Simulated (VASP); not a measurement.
# TaTlO3 (Pm-3m) in VASP: single point with PBEsol

Aim: the single point of TaTlO3 with PBEsol.

Program: VASP 6.6.1. These are calculated values, not measurements. Logs are shortened: lines on timing, memory, paths and dates and some standing lists are left out, and cuts for length are marked.

**1. The cell of the first run**

The structure is cubic, space group Pm-3m (No. 221). Conventional cell: a = 4.080 Å, b = 4.080 Å, c = 4.080 Å, α = 90.00°, β = 90.00°, γ = 90.00°. Tl (site symmetry m-3m) has 12 O at 2.88 Å and 8 Ta at 3.53 Å within 3.8 Å. Ta (site symmetry m-3m) has 6 O at 2.04 Å within 2.7 Å. Within 2.7 Å of O (site symmetry 4/mmm) lie 2 Ta at 2.04 Å.

**2. Single point, PBEsol**

Input file INCAR:

```
PREC = Accurate
ENCUT = 600
EDIFF = 1E-6
ISMEAR = 0
SIGMA = 0.05
LREAL = F
LASPH = T
NELM = 120
ALGO = Normal
ISIF = 2
LWAVE = F
LCHARG = F
GGA = PS
NBANDS = 29
GGA_COMPAT = F
```

Input file KPOINTS:

```
regular mesh
0
Gamma
  4 4 4
```

Input file POSCAR:

```
TaTlO3
1.0
    4.0800000000      0.0000000000      0.0000000000
    0.0000000000      4.0800000000      0.0000000000
    0.0000000000      0.0000000000      4.0800000000
Tl Ta O
1 1 3
Direct
    0.0000000000      0.0000000000      0.0000000000
    0.5000000000      0.5000000000      0.5000000000
    0.5000000000      0.5000000000      0.0000000000
    0.5000000000      0.0000000000      0.5000000000
    0.0000000000      0.5000000000      0.5000000000
```

Potentials or basis: VASP PAW PBE potentials, release 64 (Tl_d, Ta_pv, O).

Run with:

```sh
> cat potpaw_PBE.64/Tl_d/POTCAR potpaw_PBE.64/Ta_pv/POTCAR potpaw_PBE.64/O/POTCAR > POTCAR
> mpirun -np 1 vasp_std > vasp.out
```

OUTCAR:

```text
PREC = Accurate
   ENCUT = 600
   EDIFF = 1E-6
   ISMEAR = 0
   LREAL = F
   LASPH = T
   NELM = 120
   ISIF = 2
   GGA = PS

 ion  position               nearest neighbor table
   1  0.000  0.000  0.000-   3 2.88   4 2.88   5 2.88   4 2.88   5 2.88   3 2.88   5 2.88   5 2.88
                             3 2.88   4 2.88   4 2.88   3 2.88   2 3.53   2 3.53   2 3.53   2 3.53
   2  0.500  0.500  0.500-   3 2.04   4 2.04   5 2.04   3 2.04   4 2.04   5 2.04   1 3.53   1 3.53
                             1 3.53   1 3.53   1 3.53   1 3.53   1 3.53   1 3.53
   3  0.500  0.500  0.000-   2 2.04   2 2.04   1 2.88   1 2.88   1 2.88   1 2.88
   4  0.500  0.000  0.500-   2 2.04   2 2.04   1 2.88   1 2.88   1 2.88   1 2.88
   5  0.000  0.500  0.500-   2 2.04   2 2.04   1 2.88   1 2.88   1 2.88   1 2.88

  LATTYP: Found a simple cubic cell.
 ALAT       =     4.0800000000

  Lattice vectors:

 A1 = (   4.0800000000,   0.0000000000,   0.0000000000)
 A2 = (   0.0000000000,   4.0800000000,   0.0000000000)
 A3 = (   0.0000000000,   0.0000000000,   4.0800000000)

Analysis of symmetry for initial positions (statically):
=====================================================================
 Subroutine PRICEL returns:
 Original cell was already a primitive cell.

 Routine SETGRP: Setting up the symmetry group for a
 simple cubic supercell.

 Subroutine GETGRP returns: Found 48 space group operations
 (whereof 48 operations were pure point group operations)
 out of a pool of 48 trial point group operations.

The static configuration has the point symmetry O_h .

Analysis of symmetry for dynamics (positions and initial velocities):
=====================================================================
 Subroutine PRICEL returns:
 Original cell was already a primitive cell.

 Routine SETGRP: Setting up the symmetry group for a
 simple cubic supercell.

 Subroutine GETGRP returns: Found 48 space group operations
 (whereof 48 operations were pure point group operations)
 out of a pool of 48 trial point group operations.

The dynamic configuration has the point symmetry O_h .

 Subroutine INISYM returns: Found 48 space group operations
 (whereof 48 operations are pure point group operations),
 and found     1 'primitive' translations

----------------------------------------------------------------------------------------

                                     Primitive cell

  volume of cell :      67.9173

  direct lattice vectors                    reciprocal lattice vectors
     4.080000000  0.000000000  0.000000000     0.245098039  0.000000000  0.000000000
     0.000000000  4.080000000  0.000000000     0.000000000  0.245098039  0.000000000
     0.000000000  0.000000000  4.080000000     0.000000000  0.000000000  0.245098039

  length of vectors
     4.080000000  4.080000000  4.080000000     0.245098039  0.245098039  0.245098039

  position of ions in fractional coordinates (direct lattice)
     0.000000000  0.000000000  0.000000000
     0.500000000  0.500000000  0.500000000
     0.500000000  0.500000000  0.000000000
     0.500000000  0.000000000  0.500000000
     0.000000000  0.500000000  0.500000000

  ion indices of the primitive-cell ions
   primitive index   ion index
                 1           1
                 2           2
                 3           3
                 4           4
                 5           5

----------------------------------------------------------------------------------------

 KPOINTS: regular mesh

Automatic generation of k-mesh.
 Grid dimensions read from file:
 generate k-points for:    4    4    4

 Generating k-lattice:

  Cartesian coordinates                     Fractional coordinates (reciprocal lattice)
     0.061274510  0.000000000  0.000000000     0.250000000  0.000000000  0.000000000
     0.000000000  0.061274510  0.000000000     0.000000000  0.250000000  0.000000000
     0.000000000  0.000000000  0.061274510     0.000000000  0.000000000  0.250000000

  Length of vectors
     0.061274510  0.061274510  0.061274510

  Shift w.r.t. Gamma in fractional coordinates (k-lattice)
     0.000000000  0.000000000  0.000000000

 Subroutine IBZKPT returns following result:
 ===========================================

 Found     10 irreducible k-points:

 Following reciprocal coordinates:
            Coordinates               Weight
  0.000000  0.000000  0.000000      1.000000
  0.250000  0.000000  0.000000      6.000000
  0.500000  0.000000  0.000000      3.000000
  0.250000  0.250000  0.000000     12.000000
  0.500000  0.250000  0.000000     12.000000
  0.500000  0.500000  0.000000      3.000000
  0.250000  0.250000  0.250000      8.000000
  0.500000  0.250000  0.250000     12.000000
  0.500000  0.500000  0.250000      6.000000
  0.500000  0.500000  0.500000      1.000000
   k-points           NKPTS =     10   k-points in BZ     NKDIM =     10   number of bands    NBANDS=     29
   number of dos      NEDOS =    301   number of ions     NIONS =      5
   total plane-waves  NPLWV =  46656
   dimension x,y,z NGX =    36 NGY =   36 NGZ =   36
   dimension x,y,z NGXF=    72 NGYF=   72 NGZF=   72
   ions per type =               1   1   3
   NGX,Y,Z   is equivalent  to a cutoff of  14.67, 14.67, 14.67 a.u.
   NGXF,Y,Z  is equivalent  to a cutoff of  29.34, 29.34, 29.34 a.u.
 SYSTEM =  unknown system
   PREC   = accura    normal or accurate (medium, high low for compatibility)
   ISTART =      0    job   : 0-new  1-cont  2-samecut
   ICHARG =      2    charge: 1-file 2-atom 10-const
   ISPIN  =      1    spin polarized calculation?
   LNONCOLLINEAR =      F non collinear calculations
   LSORBIT =      F    spin-orbit coupling
   LASPH  =      T    aspherical Exc in radial PAW
   ENCUT  =  600.0 eV  44.10 Ry    6.64 a.u.   8.15  8.15  8.15*2*pi/ulx,y,z
   NELM   =    120;   NELMIN=  2; NELMDL= -5     # of ELM steps
   EDIFF  = 0.1E-05   stopping-criterion for ELM
   LREAL  =      F    real-space projection
   EDIFFG = 0.1E-04   stopping-criterion for IOM
   NSW    =      0    number of steps for IOM
   IBRION =     -1    ionic relax: 0-MD 1-quasi-New 2-CG
   NFREE  =      0    steps in history (QN), initial steepest desc. (CG)
   ISIF   =      2    stress and relaxation
   ISYM   =      2    0-nonsym 1-usesym 2-fastsym
   POTIM  = 0.5000    time-step for ionic-motion
   TEBEG  =    0.0;   TEEND  =   0.0 temperature during run
   PSTRESS=    0.0 pullay stress
   NELECT =      42.0000    total number of electrons
   NUPDOWN=      -1.0000    fix difference up-down
   EMIN   =  10.00;   EMAX   =-10.00  energy-range for DOS
   EFERMI =   0.00;   METHOD = LEGACY
   ISMEAR =     0;   SIGMA  =   0.05  broadening in eV -4-tet -1-fermi 0-gaus
   EFERMI_NEDOS =   21; number of points for ismear=-14 and -15
   IALGO  =     38    algorithm
   IMIX   =      4    mixing-type and parameters
     AMIX     =   0.40;   BMIX     =  1.00
     AMIX_MAG =   1.60;   BMIX_MAG =  1.00
  volume/ion in A,a.u.               =      13.58        91.67
  Fermi-wavevector in a.u.,A,eV,Ry     =   1.394754  2.635704 26.467958  1.945340
  Thomas-Fermi vector in A             =   2.518273
   LORBIT       =      0    0 simple, 1 ext, 2 COOP (PROOUT), +10 PAW based schemes
   GGA     = PS    functional components
   LHFCALC =     F    Hartree Fock is set to
   AEXX    =    0.0000 exact exchange contribution
   IVDW    =     0    specifies the selected vdW correction
   LEPSILON=     F    determine dielectric tensor
   LRPA    =     F    only Hartree local field effects (RPA)
 non-spin polarized calculation
 Gauss-broadening in eV      SIGMA  =   0.05
  energy-cutoff  :      600.00
  volume of cell :       67.92
 maximum number of plane-waves:      2301
 NGX is ok and might be reduce to    36
   NGX = 17   NGY = 17   NGZ = 17

 number of electron      41.9999990 magnetization

 Free energy of the ion-electron system (eV)
  ---------------------------------------------------
  ext. energy  EPLUGINS =         0.00000000
  ---------------------------------------------------
  free energy    TOTEN  =       -41.80808076 eV

  energy without entropy =      -41.80808076  energy(sigma->0) =      -41.80808076

 E-fermi :   5.1249     XC(G=0): -11.5260

 val. band max:        4.7989305853   @ k =   0.5000   0.0000   0.0000
 cond. band min:       5.4353633061   @ k =   0.5000   0.0000   0.0000
 fundamental gap:      0.6364327208
 Fermi energy:         5.1248616417

 k-point     1 :       0.0000    0.0000    0.0000
  band No.  band energies     occupation
      1     -30.9678      2.00000
      2     -30.9678      2.00000
      3     -30.9678      2.00000
      4     -14.0349      2.00000
      5     -13.1807      2.00000
      6     -13.1807      2.00000
[... 21 lines left out ...]
     28      12.7552      0.00000
     29      12.7552      0.00000

 k-point     2 :       0.2500    0.0000    0.0000
  band No.  band energies     occupation
      1     -31.0001      2.00000
      2     -30.9666      2.00000
      3     -30.9666      2.00000
      4     -13.8333      2.00000
      5     -13.1645      2.00000
      6     -12.9171      2.00000
[... 21 lines left out ...]
     28      12.4664      0.00000
     29      12.4664      0.00000

 k-point     3 :       0.5000    0.0000    0.0000
  band No.  band energies     occupation
      1     -31.0321      2.00000
      2     -30.9654      2.00000
      3     -30.9654      2.00000
      4     -13.6949      2.00000
      5     -13.1482      2.00000
      6     -12.5309      2.00000
[... 21 lines left out ...]
     28      12.2568      0.00000
     29      12.2568      0.00000

 k-point     4 :       0.2500    0.2500    0.0000
  band No.  band energies     occupation
      1     -30.9990      2.00000
      2     -30.9987      2.00000
      3     -30.9654      2.00000
      4     -13.6201      2.00000
      5     -12.9735      2.00000
      6     -12.8445      2.00000
[... 149 lines left out ...]
     28      12.1770      0.00000
     29      13.6483      0.00000

 k-point     9 :       0.5000    0.5000    0.2500
  band No.  band energies     occupation
      1     -31.0280      2.00000
      2     -31.0280      2.00000
      3     -30.9950      2.00000
      4     -12.9789      2.00000
      5     -12.4653      2.00000
      6     -12.4653      2.00000
[... 21 lines left out ...]
     28      12.6299      0.00000
     29      14.9423      0.00000

 k-point    10 :       0.5000    0.5000    0.5000
  band No.  band energies     occupation
      1     -31.0267      2.00000
      2     -31.0267      2.00000
      3     -31.0267      2.00000
      4     -12.4639      2.00000
      5     -12.4639      2.00000
      6     -12.4639      2.00000
[... 21 lines left out ...]
     28      14.8529      0.00000
     29      14.8529      0.00000

------------------------ aborting loop because EDIFF is reached ----------------------------------------

  FORCE on cell =-STRESS in cart. coord.  units (eV):
  Direction    XX          YY          ZZ          XY          YZ          ZX
  --------------------------------------------------------------------------------------
  -------------------------------------------------------------------------------------
  Total       -2.6396674     -2.6396674     -2.6396674      0.0000000      0.0000000     -0.0000000
  in kB      -62.2700626    -62.2700626    -62.2700626      0.0000000      0.0000000     -0.0000000
  external PRESSURE =     -62.2700626 kB  Pullay stress =       0.0000000 kB

 VOLUME and BASIS-vectors are now :
 -----------------------------------------------------------------------------
  energy-cutoff  :      600.00
  volume of cell :       67.92
      direct lattice vectors                 reciprocal lattice vectors
     4.080000000  0.000000000  0.000000000     0.245098039  0.000000000  0.000000000
     0.000000000  4.080000000  0.000000000     0.000000000  0.245098039  0.000000000
     0.000000000  0.000000000  4.080000000     0.000000000  0.000000000  0.245098039

 POSITION                                       TOTAL-FORCE (eV/Angst)
 -----------------------------------------------------------------------------------
      0.00000      0.00000      0.00000         0.000000      0.000000      0.000000
      2.04000      2.04000      2.04000         0.000000      0.000000      0.000000
      2.04000      2.04000      0.00000         0.000000      0.000000      0.000000
      2.04000      0.00000      2.04000         0.000000      0.000000      0.000000
      0.00000      2.04000      2.04000         0.000000      0.000000      0.000000
 -----------------------------------------------------------------------------------
    total drift:                                0.000000      0.000000      0.000000

  FREE ENERGIE OF THE ION-ELECTRON SYSTEM (eV)
  ---------------------------------------------------
  free  energy   TOTEN  =       -41.8080807633 eV

  energy  without entropy=      -41.8080807633  energy(sigma->0) =      -41.80808076
```

It took 31 s on 1 thread of Intel Xeon 8481C, shared host; peak memory 0.22 GiB.

Results:

```yaml
Free_energy: -41.8081 eV
Pressure: -6.2 GPa
Band_gap_on_the_k_mesh: 0.64 eV
```

Caveat: the cell stands under tension; the PAW data sets were made with another functional, which shifts forces and pressure a little; spin-orbit coupling is left out, which moves the levels of the heavy elements.
